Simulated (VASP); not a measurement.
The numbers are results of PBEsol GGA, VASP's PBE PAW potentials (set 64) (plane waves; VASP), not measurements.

The input files of a VASP run:

### KPOINTS
```
k-points along high-symmetry lines
10
Line-mode
Reciprocal
  0.000000   0.000000   0.000000 ! GAMMA
  0.500000   0.000000   0.000000 ! M

  0.500000   0.000000   0.000000 ! M
  0.333333   0.333333   0.000000 ! K

  0.333333   0.333333   0.000000 ! K
  0.000000   0.000000   0.000000 ! GAMMA

  0.000000   0.000000   0.000000 ! GAMMA
  0.000000   0.000000   0.500000 ! A

  0.000000   0.000000   0.500000 ! A
  0.500000   0.000000   0.500000 ! L

  0.500000   0.000000   0.500000 ! L
  0.333333   0.333333   0.500000 ! H

  0.333333   0.333333   0.500000 ! H
  0.000000   0.000000   0.500000 ! A

  0.500000   0.000000   0.500000 ! L
  0.500000   0.000000   0.000000 ! M

  0.333333   0.333333   0.500000 ! H
  0.333333   0.333333   0.000000 ! K
```

File POSCAR:
```
Nb2CS2
1
    3.2408564962     0.0000000000     0.0000000000
   -1.6204282481     2.8066641154     0.0000000000
    0.0000000000     0.0000000000     8.5939703791
Nb C S
2 1 2
Direct
  0.6666670000   0.3333330000   0.8620304389
  0.3333330000   0.6666670000   0.1379695611
  0.0000000000   0.0000000000   0.0000000000
  0.6666670000   0.3333330000   0.3280720607
  0.3333330000   0.6666670000   0.6719279393
```

### INCAR
```
! general
SYSTEM  = Nb2CS2
PREC    = Accurate
ENCUT   = 520
LREAL   = .FALSE.
LASPH   = .TRUE.
ICHARG  = 11

! electronic loop
EDIFF   = 1E-7
NELM    = 100
ALGO    = Normal
LMAXMIX = 4

! smearing
ISMEAR  = 0
SIGMA   = 0.05

! functional
GGA     = PS

! output
LWAVE   = .FALSE.
LCHARG  = .FALSE.
LORBIT  = 11
```

POTCAR, in this order: Nb_sv C S (PBE.64 set). Program: vasp_std. Read from the step before: CHGCAR.

What VASP printed:

File OUTCAR:
```
 ion  position               nearest neighbor table
   1  0.667  0.333  0.862-   3 2.22   3 2.22   3 2.22   5 2.48   5 2.48   5 2.48   2 3.02   2 3.02
                             2 3.02
   2  0.333  0.667  0.138-   3 2.22   3 2.22   3 2.22   4 2.48   4 2.48   4 2.48   1 3.02   1 3.02
                             1 3.02
   3  0.000  0.000  0.000-   1 2.22   2 2.22   1 2.22   2 2.22   1 2.22   2 2.22
   4  0.667  0.333  0.328-   2 2.48   2 2.48   2 2.48
   5  0.333  0.667  0.672-   1 2.48   1 2.48   1 2.48
  LATTYP: Found a hexagonal cell.
 ALAT       =     3.2408564962
 C/A-ratio  =     2.6517589993
 Subroutine PRICEL returns:
 Original cell was already a primitive cell.
 Subroutine GETGRP returns: Found 12 space group operations
The static configuration has the point symmetry D_3d.
The dynamic configuration has the point symmetry D_3d.
 Subroutine INISYM returns: Found 12 space group operations
   k-points           NKPTS =     90   k-points in BZ     NKDIM =     90   number of bands    NBANDS=     25
   number of dos      NEDOS =    301   number of ions     NIONS =      5
   total plane-waves  NPLWV =  36864
   dimension x,y,z NGX =    24 NGY =   24 NGZ =   64
   dimension x,y,z NGXF=    48 NGYF=   48 NGZF=  128
   ions per type =               2   1   2
   PREC   = accura    normal or accurate (medium, high low for compatibility)
   ISTART =      0    job   : 0-new  1-cont  2-samecut
...
```

**OSZICAR**
```
       N       E                     dE             d eps       ncg     rms          rms(c)
DAV:   1     0.446527955279E+03    0.44653E+03   -0.23071E+04  4508   0.167E+03
DAV:   2    -0.192668165648E+01   -0.44845E+03   -0.44329E+03  5557   0.599E+02
DAV:   3    -0.412061706951E+02   -0.39279E+02   -0.38485E+02  8264   0.130E+02
DAV:   4    -0.437790467437E+02   -0.25729E+01   -0.25469E+01  7088   0.286E+01
DAV:   5    -0.439216878931E+02   -0.14264E+00   -0.14080E+00  7824   0.616E+00
DAV:   6    -0.439297984154E+02   -0.81105E-02   -0.78527E-02  6960   0.112E+00
DAV:   7    -0.439304039008E+02   -0.60549E-03   -0.59876E-03  7349   0.220E-01
DAV:   8    -0.439304769760E+02   -0.73075E-04   -0.72280E-04  7790   0.514E-02
DAV:   9    -0.439304832699E+02   -0.62939E-05   -0.62386E-05  7049   0.129E-02
DAV:  10    -0.439304840649E+02   -0.79500E-06   -0.78868E-06  4700   0.362E-03
DAV:  11    -0.439304841528E+02   -0.87818E-07   -0.87618E-07  4694   0.136E-03
   1 F= -.43930484E+02 E0= -.43927547E+02  d E =-.587459E-02
```

OUTCAR:
```
 val. band max:        8.6625052237   @ k =   0.0000   0.0000   0.1667

 cond. band min:       8.6773812378   @ k =   0.0000   0.0000   0.1111



 k-point     1 :       0.0000    0.0000    0.0000
  band No.  band energies     occupation
      1     -46.8014      2.00000
      2     -46.7094      2.00000
      3     -23.2260      2.00000
      4     -22.7061      2.00000
      5     -22.7061      2.00000
      6     -22.6578      2.00000
      7     -22.6232      2.00000
      8     -22.6232      2.00000
      9      -5.4844      2.00000
     10      -4.7419      2.00000
     11      -2.6986      2.00000
     12       2.2127      2.00000
     13       3.9409      2.00000
     14       3.9409      2.00000
     15       4.1776      2.00000
     16       6.5580      2.00000
     17       6.5580      2.00000
     18       7.6609      2.00000
     19       7.8351      2.00000
     20       7.8351      2.00000
     21       8.1723      2.00000
     22       8.6904      0.66431
     23       8.6905      0.66397
     24      10.0916      0.00000
     25      10.1063      0.00000

 k-point     2 :       0.0556    0.0000    0.0000
  band No.  band energies     occupation
      1     -46.7992      2.00000
      2     -46.7084      2.00000
      3     -23.2212      2.00000
      4     -22.7351      2.00000
      5     -22.7120      2.00000
      6     -22.6468      2.00000
      7     -22.6363      2.00000
      8     -22.6244      2.00000
      9      -5.4363      2.00000
     10      -4.7115      2.00000
     11      -2.6937      2.00000
     12       2.2799      2.00000
     13       3.6371      2.00000
     14       3.9711      2.00000
     15       4.4990      2.00000
     16       6.3030      2.00000
     17       6.5714      2.00000
     18       7.5115      2.00000
     19       7.6453      2.00000
     20       7.7549      2.00000
     21       8.0945      2.00000
     22       8.8170      0.00006
     23       8.8413      0.00000
     24      10.0887      0.00000
...
```

The density is held fixed in this step, so its total energy and stress have no physical meaning. Without a dispersion term in the relaxation, distances and binding between the weakly bound layers, chains or molecules are unreliable, and so is what depends on them.

The structure comes from a computed database's Nb2CS2 entry (P-3m1); how it stands against other phases isn't given here. It was relaxed first, which changed the volume by -11 %.
